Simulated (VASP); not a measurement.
Calculation: PBE GGA with spin-orbit coupling, VASP's PBE PAW potentials (set 64) (plane waves; VASP).

A VASP calculation is set up with these files.

**KPOINTS_OPT**
```
k-points along high-symmetry lines
5
Line-mode
Reciprocal
  0.000000   0.000000   0.000000 ! GAMMA
  0.000000   0.500000   0.000000 ! X

  0.000000   0.500000   0.000000 ! X
  0.500000   0.500000   0.000000 ! M

  0.500000   0.500000   0.000000 ! M
  0.000000   0.000000   0.000000 ! GAMMA

  0.000000   0.000000   0.000000 ! GAMMA
  0.000000   0.000000   0.500000 ! Z

  0.000000   0.000000   0.500000 ! Z
  0.000000   0.500000   0.500000 ! R

  0.000000   0.500000   0.500000 ! R
  0.500000   0.500000   0.500000 ! A

  0.500000   0.500000   0.500000 ! A
  0.000000   0.000000   0.500000 ! Z

  0.000000   0.500000   0.000000 ! X
  0.000000   0.500000   0.500000 ! R

  0.500000   0.500000   0.000000 ! M
  0.500000   0.500000   0.500000 ! A
```

### POSCAR
```
CoPt
1
    2.6929605581     0.0000000000     0.0000000000
    0.0000000000     2.6929605581     0.0000000000
    0.0000000000     0.0000000000     3.7152499222
Co Pt
1 1
Direct
  0.0000000000   0.0000000000   0.0000000000
  0.5000000000   0.5000000000   0.5000000000
```

INCAR:
```
# general
SYSTEM     = CoPt
PREC       = Accurate
ENCUT      = 400   # plane-wave cut-off (eV)
LREAL      = .FALSE.
LASPH      = .TRUE.   # aspherical one-centre terms

# electronic loop
EDIFF      = 1E-6   # SCF stop (eV)
NELM       = 100   # most electronic steps
ALGO       = Normal
LMAXMIX    = 6   # l cut-off of mixed one-centre charges

# smearing
ISMEAR     = 0
SIGMA      = 0.05   # width (eV)

# functional
GGA        = PE   # PBE
GGA_COMPAT = .FALSE.

# spin
MAGMOM     = 2*0 1.9 2*0 0.4
LSORBIT    = .TRUE.

# output
LWAVE      = .FALSE.
LCHARG     = .FALSE.
LORBIT     = 11
```

File KPOINTS:
```
Automatic
0
G
12 12 9
0 0 0
```

POTCAR, in this order: Co Pt (PBE.64 set). Program: vasp_ncl.

**Question.** What will the output report for the number of irreducible k-points (NKPTS), number of bands (NBANDS), largest plane-wave count, number of space-group operations, FFT grid (NGX, NGY, NGZ)?

**Answer.** 
* **number of irreducible k-points (NKPTS)**: 190
* **number of bands (NBANDS)**: 28
* **largest plane-wave count**: 1010
* **number of space-group operations**: 8
* **FFT grid (NGX, NGY, NGZ)**: 18 × 18 × 24

The compound is CoPt in the L1_0 structure. It was relaxed first.
